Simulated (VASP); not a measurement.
Level of theory: PBE GGA, VASP's PBE PAW potentials (set 64) (plane waves; VASP 6.6.1).

A VASP calculation is set up with these files.

### POSCAR
```
MnS
6.4641320
  0.8164966309   0.4082483155   0.4082483155
  0.4082483155   0.8164966309   0.4082483155
  0.4082483155   0.4082483155   0.8164966309
Mn S
2 2
Cartesian
 -0.0057567095  -0.0051504607   0.0001751385
  0.8167023881   0.8171726902   0.8129938604
  0.4121911777   0.4118678450   0.4098502819
  1.2263530365   1.2255998184   1.2264706121
```

File KPOINTS:
```
Automatic mesh
0
Gamma
5 5 5
0 0 0
```

### INCAR
```
! general
SYSTEM  = MnS
PREC    = Accurate
ENCUT   = 300
LREAL   = .False.
LASPH   = .True.

! electronic loop
EDIFF   = 1E-6
NELM    = 100
ALGO    = Normal
LMAXMIX = 4

! smearing
ISMEAR  = -1
SIGMA   = 0.01

! functional
GGA     = PE

! spin
ISPIN   = 2
MAGMOM  = 5.0 -5.0 2*0.0

! ions
ISIF    = 2

! output
LWAVE   = .False.
LCHARG  = .False.
LORBIT  = 11
```

POTCAR, in this order: Mn_pv S (PBE.64 set). Program: vasp_std.

Output of the run:

OSZICAR:
```
       N       E                     dE             d eps       ncg     rms          rms(c)
DAV:   1     0.273610103503E+03    0.27361E+03   -0.16423E+04  6812   0.123E+03
DAV:   2    -0.409568137562E+01   -0.27771E+03   -0.27381E+03  5936   0.381E+02
DAV:   3    -0.299212468677E+02   -0.25826E+02   -0.25321E+02  8142   0.108E+02
DAV:   4    -0.305611412692E+02   -0.63989E+00   -0.63951E+00  6944   0.169E+01
DAV:   5    -0.305732083710E+02   -0.12067E-01   -0.12065E-01  7322   0.266E+00    0.150E+01
DAV:   6    -0.280440976177E+02    0.25291E+01   -0.21098E+01  7896   0.412E+01    0.130E+01
DAV:   7    -0.283083231775E+02   -0.26423E+00   -0.17204E+00  6450   0.122E+01    0.778E+00
DAV:   8    -0.283183293600E+02   -0.10006E-01   -0.30628E-01  8012   0.558E+00    0.352E+00
DAV:   9    -0.283123966668E+02    0.59327E-02   -0.59353E-02  8058   0.253E+00    0.564E-01
DAV:  10    -0.283184328872E+02   -0.60362E-02   -0.48689E-03  6680   0.653E-01    0.251E-01
DAV:  11    -0.283187713914E+02   -0.33850E-03   -0.42229E-04  7354   0.167E-01    0.159E-01
DAV:  12    -0.283189042541E+02   -0.13286E-03   -0.16951E-04  6503   0.888E-02    0.714E-02
DAV:  13    -0.283189219626E+02   -0.17709E-04   -0.23790E-05  6923   0.430E-02    0.174E-02
DAV:  14    -0.283189206234E+02    0.13392E-05   -0.13656E-05  6963   0.198E-02    0.771E-03
DAV:  15    -0.283189217650E+02   -0.11416E-05   -0.17801E-06  3938   0.155E-02    0.382E-03
DAV:  16    -0.283189217574E+02    0.75688E-08   -0.15562E-07  3815   0.324E-03
   1 F= -.28318922E+02 E0= -.28318922E+02  d E =-.787462E-14  mag=     0.0000
```

**OUTCAR**
```
------------------------ aborting loop because EDIFF is reached ----------------------------------------
  FORCE on cell =-STRESS in cart. coord.  units (eV):
  Direction    XX          YY          ZZ          XY          YZ          ZX
  --------------------------------------------------------------------------------------
  Total       -2.6145534     -2.6334839     -2.6631679     -0.1159885     -0.1124081     -0.1125324
  in kB      -56.9828615    -57.3954430    -58.0423894     -2.5279103     -2.4498784     -2.4525865
  external PRESSURE =     -57.4735646 kB  Pullay stress =       0.0000000 kB
  volume of cell :       73.51
      direct lattice vectors                 reciprocal lattice vectors
     5.277942000  2.638971000  2.638971000     0.284201683 -0.094733894 -0.094733894
     2.638971000  5.277942000  2.638971000    -0.094733894  0.284201683 -0.094733894
     2.638971000  2.638971000  5.277942000    -0.094733894 -0.094733894  0.284201683
 POSITION                                       TOTAL-FORCE (eV/Angst)
 -----------------------------------------------------------------------------------
      7.87970      7.88362      5.27907         0.124723      0.121243      0.079489
      5.27927      5.28231      5.25530        -0.010201     -0.011462      0.019924
      2.66446      2.66237      2.64933        -0.111845     -0.108974     -0.078430
      7.92731      7.92244      7.92807        -0.002676     -0.000808     -0.020983
 -----------------------------------------------------------------------------------
    total drift:                                0.000020     -0.000202     -0.000165
  FREE ENERGIE OF THE ION-ELECTRON SYSTEM (eV)
  ---------------------------------------------------
  free  energy   TOTEN  =       -28.3189217574 eV

  energy  without entropy=      -28.3189217574  energy(sigma->0) =      -28.31892176

 total charge

# of ion       s       p       d       tot
------------------------------------------
    1        0.205   6.148   4.931  11.283
    2        0.202   6.144   4.929  11.275
    3        1.325   2.402   0.000   3.727
    4        1.326   2.395   0.000   3.722
--------------------------------------------------
tot          3.058  17.089   9.860  30.007

 magnetization (x)

# of ion       s       p       d       tot
------------------------------------------
    1        0.021   0.016   4.203   4.240
    2       -0.021  -0.015  -4.209  -4.245
    3        0.000   0.004   0.000   0.005
    4        0.000  -0.004   0.000  -0.004
--------------------------------------------------
tot          0.001   0.001  -0.007  -0.004
```
(Selected blocks of OUTCAR.)

OUTCAR:
```
 val. band max:        5.6782834779   @ k =   0.4000   0.4000   0.4000

 cond. band min:       6.7465595995   @ k =  -0.4000  -0.4000   0.2000


 Fermi energy:         5.9497838083

 spin component 1

 k-point     1 :       0.0000    0.0000    0.0000
  band No.  band energies     occupation
      1     -44.4119      1.00000
      2     -44.4066      1.00000
      3     -44.4027      1.00000
      4     -39.8606      1.00000
      5     -39.8592      1.00000
      6     -39.8489      1.00000
      7      -7.9550      1.00000
      8      -6.7318      1.00000
      9      -0.2535      1.00000
     10       1.9207      1.00000
     11       1.9370      1.00000
     12       3.1446      1.00000
     13       3.1454      1.00000
     14       3.3207      1.00000
     15       4.4564      1.00000
     16       4.4686      1.00000
     17       4.5305      1.00000
     18       4.7012      1.00000
     19       4.7227      1.00000
     20       7.1391      0.00000
     21       7.1438      0.00000
     22       7.2170      0.00000
     23       8.1725      0.00000

 k-point     2 :       0.2000   -0.0000   -0.0000
  band No.  band energies     occupation
      1     -44.4120      1.00000
      2     -44.4077      1.00000
      3     -44.4043      1.00000
      4     -39.8629      1.00000
      5     -39.8604      1.00000
      6     -39.8487      1.00000
      7      -7.6327      1.00000
      8      -6.6500      1.00000
      9       0.2305      1.00000
     10       1.6215      1.00000
     11       1.9947      1.00000
     12       2.2409      1.00000
     13       2.9382      1.00000
     14       3.1507      1.00000
     15       3.3384      1.00000
     16       3.8718      1.00000
     17       4.0999      1.00000
     18       4.9129      1.00000
     19       5.1812      1.00000
     20       7.0117      0.00000
     21       7.2983      0.00000
     22       7.4310      0.00000
     23       7.7850      0.00000
...
```

At this cut-off the stress carries a Pulay error, which pulls relaxed volumes low.

The structure is a typed MnS crystal. The cell was not relaxed at this level, atoms are displaced from their ideal sites.
